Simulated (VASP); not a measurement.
All values below come from PBE GGA, VASP's PBE PAW potentials (set 64) (plane waves; VASP).

The input files of a VASP run:

File KPOINTS:
```
K-points
0
M
2 2 1
```

### POSCAR
```
Cu36Ru less a layer
1
    7.7035817133     0.0000000000     0.0000000000
    3.8517908566     6.6714973659    -0.0000000000
   -0.0000000000    -0.0000000000    20.3733409727
Cu Ru
27 1
Direct
  0.1111110000   0.1111110000   0.4485440000
  0.4444440000   0.1111110000   0.4485440000
  0.7777780000   0.1111110000   0.4485440000
  0.1111110000   0.4444440000   0.4485440000
  0.4444440000   0.4444440000   0.4485440000
  0.7777780000   0.4444440000   0.4485440000
  0.1111110000   0.7777780000   0.4485440000
  0.4444440000   0.7777780000   0.4485440000
  0.7777780000   0.7777780000   0.4485440000
 -0.1111110000   0.2222220000   0.5514560000
  0.2222220000   0.2222220000   0.5514560000
  0.5555560000   0.2222220000   0.5514560000
 -0.1111110000   0.5555560000   0.5514560000
  0.2222220000   0.5555560000   0.5514560000
  0.5555560000   0.5555560000   0.5514560000
 -0.1111110000   0.8888890000   0.5514560000
  0.2222220000   0.8888890000   0.5514560000
  0.5555560000   0.8888890000   0.5514560000
  0.0000000000   0.0000000000   0.6543670000
  0.3333330000   0.0000000000   0.6543670000
  0.6666670000   0.0000000000   0.6543670000
  0.0000000000   0.3333330000   0.6543670000
  0.3333330000   0.3333330000   0.6543670000
  0.6666670000   0.3333330000   0.6543670000
  0.0000000000   0.6666670000   0.6543670000
  0.3333330000   0.6666670000   0.6543670000
  0.6666670000   0.6666670000   0.6543670000
  0.4444440000   0.4444440000   0.7394720000
```

### INCAR
```
! general
SYSTEM =Cu36Ru less a layer
PREC   =Normal
ENCUT  =400
LREAL  =Auto
LASPH  =.TRUE.
ISYM   =0

! electronic loop
EDIFF  =1E-5
NELM   =100
NELMIN =4
ALGO   =Fast
LMAXMIX=4

! smearing
ISMEAR =1
SIGMA  =0.1

! functional
GGA    =PE

! ions
IBRION =2
NSW    =60
ISIF   =2
EDIFFG =-0.03

! output
LWAVE  =.FALSE.
LCHARG =.FALSE.
```

POTCAR, in this order: Cu Ru (PBE.64 set). Program: vasp_std.

The run wrote:

### OUTCAR
```
 ion  position               nearest neighbor table
   1  0.111  0.111  0.449-   4 2.57   7 2.57   6 2.57   8 2.57   2 2.57   3 2.57  17 2.57  11 2.57
                            10 2.57
   2  0.444  0.111  0.449-   5 2.57   8 2.57   4 2.57   1 2.57   9 2.57   3 2.57  18 2.57  11 2.57
                            12 2.57
   3  0.778  0.111  0.449-   6 2.57   9 2.57   7 2.57   1 2.57   5 2.57   2 2.57  16 2.57  10 2.57
                            12 2.57
   4  0.111  0.444  0.449-   1 2.57   2 2.57   5 2.57   6 2.57   9 2.57   7 2.57  11 2.57  13 2.57
                            14 2.57
   5  0.444  0.444  0.449-   2 2.57   4 2.57   7 2.57   3 2.57   8 2.57   6 2.57  12 2.57  14 2.57
                            15 2.57
   6  0.778  0.444  0.449-   3 2.57   1 2.57   4 2.57   9 2.57   8 2.57   5 2.57  10 2.57  15 2.57
                            13 2.57
   7  0.111  0.778  0.449-   1 2.57   3 2.57   8 2.57   9 2.57   5 2.57   4 2.57  14 2.57  17 2.57
                            16 2.57
   8  0.444  0.778  0.449-   2 2.57   1 2.57   7 2.57   5 2.57   6 2.57   9 2.57  15 2.57  17 2.57
                            18 2.57
   9  0.778  0.778  0.449-   3 2.57   7 2.57   4 2.57   2 2.57   6 2.57   8 2.57  13 2.57  16 2.57
                            18 2.57
  10  0.889  0.222  0.551-  19 2.57  22 2.57  24 2.57  16 2.57  17 2.57  12 2.57  11 2.57  15 2.57
                            13 2.57   6 2.57   3 2.57   1 2.57
  11  0.222  0.222  0.551-  20 2.57  23 2.57  22 2.57  17 2.57  10 2.57  13 2.57  18 2.57  14 2.57
                            12 2.57   4 2.57   1 2.57   2 2.57
  12  0.556  0.222  0.551-  21 2.57  24 2.57  23 2.57  18 2.57  16 2.57  10 2.57  15 2.57  14 2.57
                            11 2.57   5 2.57   3 2.57   2 2.57
  13  0.889  0.556  0.551-  25 2.57  27 2.57  22 2.57  16 2.57  18 2.57  15 2.57  14 2.57  11 2.57
                            10 2.57   9 2.57   4 2.57   6 2.57
  14  0.222  0.556  0.551-  26 2.57  25 2.57  23 2.57  17 2.57  16 2.57  13 2.57  11 2.57  12 2.57
                            15 2.57   7 2.57   5 2.57   4 2.57
  15  0.556  0.556  0.551-  27 2.57  24 2.57  26 2.57  18 2.57  13 2.57  10 2.57  17 2.57  12 2.57
                            14 2.57   8 2.57   6 2.57   5 2.57
  16  0.889  0.889  0.551-  25 2.57  19 2.57  21 2.57  13 2.57  10 2.57  14 2.57  12 2.57  18 2.57
                            17 2.57   3 2.57   9 2.57   7 2.57
  17  0.222  0.889  0.551-  26 2.57  20 2.57  19 2.57  14 2.57  11 2.57  10 2.57  16 2.57  15 2.57
                            18 2.57   1 2.57   7 2.57   8 2.57
  18  0.556  0.889  0.551-  27 2.57  21 2.57  20 2.57  15 2.57  12 2.57  13 2.57  16 2.57  11 2.57
                            17 2.57   2 2.57   9 2.57   8 2.57
  19  0.000  0.000  0.654-  10 2.57  16 2.57  17 2.57  22 2.57  25 2.57  24 2.57  26 2.57  20 2.57
                            21 2.57
  20  0.333  0.000  0.654-  11 2.57  17 2.57  18 2.57  23 2.57  26 2.57  22 2.57  19 2.57  27 2.57
                            21 2.57
  21  0.667  0.000  0.654-  12 2.57  18 2.57  16 2.57  24 2.57  27 2.57  25 2.57  19 2.57  23 2.57
                            20 2.57
  22  0.000  0.333  0.654-  10 2.57  11 2.57  13 2.57  19 2.57  20 2.57  23 2.57  24 2.57  27 2.57
                            25 2.57
  23  0.333  0.333  0.654-  28 2.28  11 2.57  14 2.57  12 2.57  20 2.57  22 2.57  25 2.57  21 2.57
                            26 2.57  24 2.57
  24  0.667  0.333  0.654-  28 2.28  12 2.57  10 2.57  15 2.57  21 2.57  19 2.57  22 2.57  27 2.57
                            26 2.57  23 2.57
  25  0.000  0.667  0.654-  16 2.57  13 2.57  14 2.57  19 2.57  21 2.57  26 2.57  27 2.57  23 2.57
                            22 2.57
  26  0.333  0.667  0.654-  28 2.28  17 2.57  14 2.57  15 2.57  20 2.57  19 2.57  25 2.57  23 2.57
                            24 2.57  27 2.57
  27  0.667  0.667  0.654-  18 2.57  15 2.57  13 2.57  21 2.57  25 2.57  22 2.57  20 2.57  24 2.57
                            26 2.57
  28  0.444  0.444  0.739-  23 2.28  26 2.28  24 2.28
 Subroutine IBZKPT returns following result:
 Found      6 irreducible k-points:

 Following reciprocal coordinates:
            Coordinates               Weight
  0.250000  0.250000  0.000000      2.000000
  0.000000  0.250000  0.000000      2.000000
 -0.250000 -0.000000  0.000000      2.000000
 -0.250000  0.250000  0.000000      2.000000
  0.500000 -0.250000  0.000000      2.000000
 -0.250000  0.500000  0.000000      2.000000
   k-points           NKPTS =      6   k-points in BZ     NKDIM =      6   number of bands    NBANDS=    183
   number of dos      NEDOS =    301   number of ions     NIONS =     28
   total plane-waves  NPLWV = 160000
   dimension x,y,z NGX =    40 NGY =   40 NGZ =  100
   dimension x,y,z NGXF=    80 NGYF=   80 NGZF=  200
   ions per type =              27   1
   PREC   = normal    normal or accurate (medium, high low for compatibility)
   ISTART =      0    job   : 0-new  1-cont  2-samecut
...
```

OSZICAR:
```
...
RMM:   7    -0.977504418330E+02    0.12494E-04   -0.18190E-04  2213   0.679E-02    0.212E-02
RMM:   8    -0.977504445685E+02   -0.27356E-05   -0.83550E-05  2177   0.393E-02
   6 F= -.97750445E+02 E0= -.97750161E+02  d E =-.367929E-01
       N       E                     dE             d eps       ncg     rms          rms(c)
DAV:   1    -0.977511154548E+02   -0.67362E-03   -0.31004E+00  2286   0.435E+00    0.260E-01
RMM:   2    -0.977984196945E+02   -0.47304E-01   -0.51229E-02  2223   0.112E+00    0.236E+00
RMM:   3    -0.977561659753E+02    0.42254E-01   -0.26062E-02  3064   0.561E-01    0.137E-01
RMM:   4    -0.977565079938E+02   -0.34202E-03   -0.23405E-03  2435   0.154E-01    0.921E-02
RMM:   5    -0.977564904248E+02    0.17569E-04   -0.49049E-04  2284   0.101E-01    0.766E-02
RMM:   6    -0.977564318738E+02    0.58551E-04   -0.24194E-04  2213   0.802E-02    0.436E-02
RMM:   7    -0.977564239566E+02    0.79172E-05   -0.21667E-04  2224   0.703E-02    0.238E-02
RMM:   8    -0.977564285723E+02   -0.46156E-05   -0.12267E-04  2305   0.428E-02    0.119E-02
RMM:   9    -0.977564302227E+02   -0.16504E-05   -0.20250E-05  1345   0.170E-02
   7 F= -.97756430E+02 E0= -.97756176E+02  d E =-.598565E-02
       N       E                     dE             d eps       ncg     rms          rms(c)
DAV:   1    -0.977556402761E+02    0.78830E-03   -0.24286E+00  2307   0.385E+00    0.228E-01
RMM:   2    -0.977917417616E+02   -0.36101E-01   -0.39840E-02  2223   0.991E-01    0.207E+00
RMM:   3    -0.977595838094E+02    0.32158E-01   -0.20287E-02  3065   0.497E-01    0.119E-01
RMM:   4    -0.977598747038E+02   -0.29089E-03   -0.18819E-03  2465   0.135E-01    0.815E-02
RMM:   5    -0.977598610231E+02    0.13681E-04   -0.37631E-04  2256   0.898E-02    0.673E-02
RMM:   6    -0.977598181983E+02    0.42825E-04   -0.18378E-04  2210   0.696E-02    0.379E-02
RMM:   7    -0.977598127838E+02    0.54145E-05   -0.16605E-04  2223   0.623E-02    0.212E-02
RMM:   8    -0.977598159230E+02   -0.31392E-05   -0.91768E-05  2188   0.377E-02
   8 F= -.97759816E+02 E0= -.97759593E+02  d E =-.937135E-02
       N       E                     dE             d eps       ncg     rms          rms(c)
DAV:   1    -0.977441104413E+02    0.15702E-01   -0.97207E+00  2286   0.772E+00    0.459E-01
RMM:   2    -0.978801341821E+02   -0.13602E+00   -0.16373E-01  2223   0.198E+00    0.377E+00
RMM:   3    -0.977609570537E+02    0.11918E+00   -0.83269E-02  3057   0.998E-01    0.264E-01
RMM:   4    -0.977613171842E+02   -0.36013E-03   -0.69826E-03  2331   0.302E-01    0.167E-01
RMM:   5    -0.977612539285E+02    0.63256E-04   -0.19268E-03  2432   0.181E-01    0.136E-01
RMM:   6    -0.977610612963E+02    0.19263E-03   -0.75217E-04  2220   0.142E-01    0.849E-02
RMM:   7    -0.977610087778E+02    0.52519E-04   -0.70067E-04  2250   0.123E-01    0.482E-02
RMM:   8    -0.977610153836E+02   -0.66059E-05   -0.38611E-04  2624   0.771E-02    0.217E-02
RMM:   9    -0.977610192691E+02   -0.38855E-05   -0.81489E-05  1784   0.269E-02
   9 F= -.97761019E+02 E0= -.97760879E+02  d E =-.105747E-01
       N       E                     dE             d eps       ncg     rms          rms(c)
DAV:   1    -0.977586730256E+02    0.23424E-02   -0.15926E+00  2310   0.312E+00    0.187E-01
RMM:   2    -0.977834760798E+02   -0.24803E-01   -0.26145E-02  2220   0.832E-01    0.181E+00
RMM:   3    -0.977612448979E+02    0.22231E-01   -0.13635E-02  3057   0.418E-01    0.950E-02
RMM:   4    -0.977614519358E+02   -0.20704E-03   -0.11901E-03  2392   0.113E-01    0.660E-02
RMM:   5    -0.977614424725E+02    0.94634E-05   -0.26304E-04  2322   0.706E-02    0.590E-02
RMM:   6    -0.977614009915E+02    0.41481E-04   -0.12632E-04  2196   0.574E-02    0.327E-02
RMM:   7    -0.977613924749E+02    0.85166E-05   -0.12915E-04  2262   0.526E-02    0.157E-02
RMM:   8    -0.977613951149E+02   -0.26400E-05   -0.60528E-05  2027   0.324E-02
  10 F= -.97761395E+02 E0= -.97761231E+02  d E =-.109505E-01
       N       E                     dE             d eps       ncg     rms          rms(c)
DAV:   1    -0.977611308258E+02    0.26165E-03   -0.16319E-01  2352   0.998E-01    0.621E-02
RMM:   2    -0.977638428418E+02   -0.27120E-02   -0.27077E-03  2223   0.260E-01    0.586E-01
RMM:   3    -0.977613738673E+02    0.24690E-02   -0.13777E-03  3045   0.132E-01    0.302E-02
RMM:   4    -0.977614064261E+02   -0.32559E-04   -0.12387E-04  1831   0.338E-02    0.224E-02
RMM:   5    -0.977614047494E+02    0.16768E-05   -0.27856E-05  1341   0.263E-02
  11 F= -.97761405E+02 E0= -.97761242E+02  d E =-.109602E-01
       N       E                     dE             d eps       ncg     rms          rms(c)
DAV:   1    -0.977613382915E+02    0.68135E-04   -0.41827E-02  2345   0.506E-01    0.271E-02
RMM:   2    -0.977618176587E+02   -0.47937E-03   -0.63756E-04  2200   0.130E-01    0.241E-01
RMM:   3    -0.977614117241E+02    0.40593E-03   -0.33841E-04  2737   0.645E-02    0.168E-02
RMM:   4    -0.977614168820E+02   -0.51580E-05   -0.38623E-05  1482   0.299E-02
  12 F= -.97761417E+02 E0= -.97761252E+02  d E =-.109723E-01
       N       E                     dE             d eps       ncg     rms          rms(c)
DAV:   1    -0.977590032157E+02    0.24085E-02   -0.37794E+00  2334   0.489E+00    0.154E-01
RMM:   2    -0.977651779367E+02   -0.61747E-02   -0.40163E-02  2199   0.113E+00    0.580E-01
RMM:   3    -0.977647591840E+02    0.41875E-03   -0.20877E-02  2604   0.536E-01    0.143E-01
RMM:   4    -0.977648373995E+02   -0.78216E-04   -0.29842E-03  2576   0.228E-01    0.997E-02
RMM:   5    -0.977648018431E+02    0.35556E-04   -0.55400E-04  2374   0.910E-02    0.840E-02
RMM:   6    -0.977647339723E+02    0.67871E-04   -0.18811E-04  2211   0.700E-02    0.649E-02
RMM:   7    -0.977647146518E+02    0.19321E-04   -0.52167E-04  2899   0.884E-02    0.323E-02
RMM:   8    -0.977647038263E+02    0.10825E-04   -0.47887E-05  1595   0.331E-02    0.195E-02
RMM:   9    -0.977646992757E+02    0.45506E-05   -0.12716E-05  1248   0.158E-02
  13 F= -.97764699E+02 E0= -.97764440E+02  d E =-.328239E-02
       N       E                     dE             d eps       ncg     rms          rms(c)
DAV:   1    -0.977616209426E+02    0.30829E-02   -0.28134E+00  2334   0.421E+00    0.132E-01
RMM:   2    -0.977662523615E+02   -0.46314E-02   -0.29724E-02  2202   0.980E-01    0.511E-01
RMM:   3    -0.977658120247E+02    0.44034E-03   -0.15057E-02  2548   0.460E-01    0.122E-01
RMM:   4    -0.977658928210E+02   -0.80796E-04   -0.23568E-03  2570   0.208E-01    0.871E-02
RMM:   5    -0.977658743593E+02    0.18462E-04   -0.52759E-04  2417   0.850E-02    0.735E-02
RMM:   6    -0.977658239845E+02    0.50375E-04   -0.14008E-04  2203   0.604E-02    0.555E-02
RMM:   7    -0.977658131946E+02    0.10790E-04   -0.41234E-04  2924   0.784E-02    0.311E-02
RMM:   8    -0.977658030555E+02    0.10139E-04   -0.38711E-05  1538   0.306E-02    0.185E-02
RMM:   9    -0.977657990479E+02    0.40076E-05   -0.10425E-05  1231   0.137E-02
  14 F= -.97765799E+02 E0= -.97765463E+02  d E =-.438217E-02
       N       E                     dE             d eps       ncg     rms          rms(c)
DAV:   1    -0.977634314026E+02    0.23717E-02   -0.27111E+00  2286   0.406E+00    0.229E-01
RMM:   2    -0.977932848635E+02   -0.29853E-01   -0.40843E-02  2223   0.104E+00    0.187E+00
RMM:   3    -0.977678530545E+02    0.25432E-01   -0.21249E-02  3076   0.512E-01    0.121E-01
RMM:   4    -0.977680938269E+02   -0.24077E-03   -0.17264E-03  2519   0.126E-01    0.866E-02
RMM:   5    -0.977680835025E+02    0.10324E-04   -0.43408E-04  2248   0.103E-01    0.693E-02
RMM:   6    -0.977680348450E+02    0.48657E-04   -0.28474E-04  2221   0.909E-02    0.345E-02
RMM:   7    -0.977680295162E+02    0.53288E-05   -0.14241E-04  2245   0.570E-02    0.100E-02
RMM:   8    -0.977680366628E+02   -0.71467E-05   -0.79509E-05  2062   0.296E-02
  15 F= -.97768037E+02 E0= -.97767746E+02  d E =-.223761E-02
```

**OUTCAR**
```
------------------------ aborting loop because EDIFF is reached ----------------------------------------
  FORCE on cell =-STRESS in cart. coord.  units (eV):
  Direction    XX          YY          ZZ          XY          YZ          ZX
  --------------------------------------------------------------------------------------
  Total      -10.0221908    -10.0493897     -1.4816522      0.0235622      0.0095518      0.0165208
  in kB      -15.3353956    -15.3770139     -2.2671413      0.0360536      0.0146156      0.0252792
  external PRESSURE =     -10.9931836 kB  Pullay stress =       0.0000000 kB
  volume of cell :     1047.08
      direct lattice vectors                 reciprocal lattice vectors
     7.703581713  0.000000000  0.000000000     0.129809748 -0.074945694  0.000000000
     3.851790857  6.671497366  0.000000000     0.000000000  0.149891388  0.000000000
     0.000000000  0.000000000 20.373340973     0.000000000  0.000000000  0.049083751
 POSITION                                       TOTAL-FORCE (eV/Angst)
 -----------------------------------------------------------------------------------
      1.28550      0.74219      9.12362         0.001460      0.000841     -0.028448
      3.85682      0.73410      9.16127        -0.007108     -0.004566     -0.014487
      6.41575      0.73441      9.16088         0.010675     -0.004379     -0.013942
      2.56415      2.97305      9.16127        -0.007507     -0.003872     -0.014487
      5.13610      2.96533      9.11992         0.000381      0.000220      0.024959
      7.70831      2.97357      9.16117         0.011011     -0.005048     -0.014765
      3.84389      5.18900      9.16088         0.001545      0.011434     -0.013941
      6.42934      5.18881      9.16117         0.001134      0.012061     -0.014765
      8.98745      5.18891      9.16933         0.001022      0.000590      0.003738
      7.70364      1.48341     11.19854         0.005283     -0.001571      0.014361
      2.56893      1.48317     11.19851        -0.004027     -0.002325      0.020079
      5.13552      1.48294     11.21991         0.000733     -0.013984     -0.012649
      8.98821      3.71694     11.27687        -0.000058     -0.008345      0.011896
      3.85203      3.70602     11.21991        -0.011746      0.007624     -0.012651
      6.42015      3.70667     11.21958         0.014062      0.008115     -0.012505
     10.26322      5.92547     11.27588         0.008159      0.004711      0.010095
      5.13650      5.92984     11.19854         0.001281      0.005366      0.014349
      7.71307      5.92555     11.27687        -0.007255      0.004123      0.011895
      0.00994      0.00574     13.28882         0.002793      0.001625      0.014207
      2.55651      0.00571     13.28973        -0.003480      0.005600      0.013150
      5.13445      0.01429     13.38526        -0.002026     -0.005876      0.019356
      1.28320      2.21115     13.28973         0.003101     -0.005815      0.013149
      3.77126      2.17734     13.29011        -0.007224     -0.004171     -0.017885
      6.49906      2.17736     13.28954        -0.008158      0.000234     -0.008836
      2.57960      4.43942     13.38526        -0.006101      0.001182      0.019357
      5.13518      4.53968     13.28954        -0.003876     -0.007210     -0.008814
      7.68828      4.43883     13.38546         0.005589      0.003226      0.018779
      5.13411      2.96418     15.05281         0.000337      0.000209     -0.021197
 -----------------------------------------------------------------------------------
    total drift:                               -0.021322     -0.012307      0.005338
  FREE ENERGIE OF THE ION-ELECTRON SYSTEM (eV)
  ---------------------------------------------------
  free  energy   TOTEN  =       -97.7680366628 eV

  energy  without entropy=      -97.7671641390  energy(sigma->0) =      -97.76774582

 reached required accuracy - stopping structural energy minimisation
```
(Selected blocks of OUTCAR.)

**CONTCAR**
```
Cu36Ru less a layer
   1.00000000000000
     7.7035817133000002    0.0000000000000000    0.0000000000000000
     3.8517908566000001    6.6714973658999996    0.0000000000000000
     0.0000000000000000    0.0000000000000000   20.3733409726999994
  Cu              Ru
    27     1
Direct
     0.1112473409732176    0.1112473379151481    0.4478214232948634
     0.4456347981922537    0.1100347921782766    0.4496693685228244
     0.7777866480750680    0.1100812051431652    0.4496502256476559
     0.1100348221165225    0.4456347474854341    0.4496693687809364
     0.4444768382270518    0.4444767981910470    0.4476396878098768
     0.7777577477035998    0.4457120064083033    0.4496644096167113
     0.1100812297514719    0.7777866301262686    0.4496502199815473
     0.4457120513428336    0.7777577076674914    0.4496644038647978
     0.7777726242464795    0.7777726013189681    0.4500651058714624
     0.8888324728101284    0.2223510354029747    0.5496661751861085
     0.2223147694792334    0.2223147478282795    0.5496650278889853
     0.5555000271210494    0.2222804540878310    0.5507152945999260
     0.8881888464458675    0.5571378800011787    0.5535111605772125
     0.2222804955298868    0.5555000204883290    0.5507152952633018
     0.5555984961448736    0.5555985228092034    0.5506992676489043
     0.8881772319713621    0.8881771819180444    0.5534624172135367
     0.2223510658335841    0.8888324241758810    0.5496661981226750
     0.5571378953070311    0.8881888126053232    0.5535111661137819
     0.0008604779686884    0.0008603206427293    0.6522652661469388
     0.3314316344787688    0.0008560096573467    0.6523096760490746
     0.6654306944467168    0.0021420719477377    0.6569989429257302
     0.0008560686204148    0.3314316447205544    0.6523096793975660
     0.3263644546734564    0.3263644072021161    0.6523284515083458
     0.6804580048685401    0.3263677573305599    0.6523005838056302
     0.0021421000130497    0.6654306707822736    0.6569989513347994
     0.3263675928151771    0.6804583887826567    0.6523004636741015
     0.6653423196120622    0.6653423043352295    0.6570084652375605
     0.4443052512316077    0.4443055188476455    0.7388483039151502
```

The cell holds a wide vacuum, so values per volume refer to the whole cell.

The cell is a thin slab with vacuum, built from Cu (fcc): Ru adatom in an fcc hollow site of the close-packed face, run without spin polarisation.
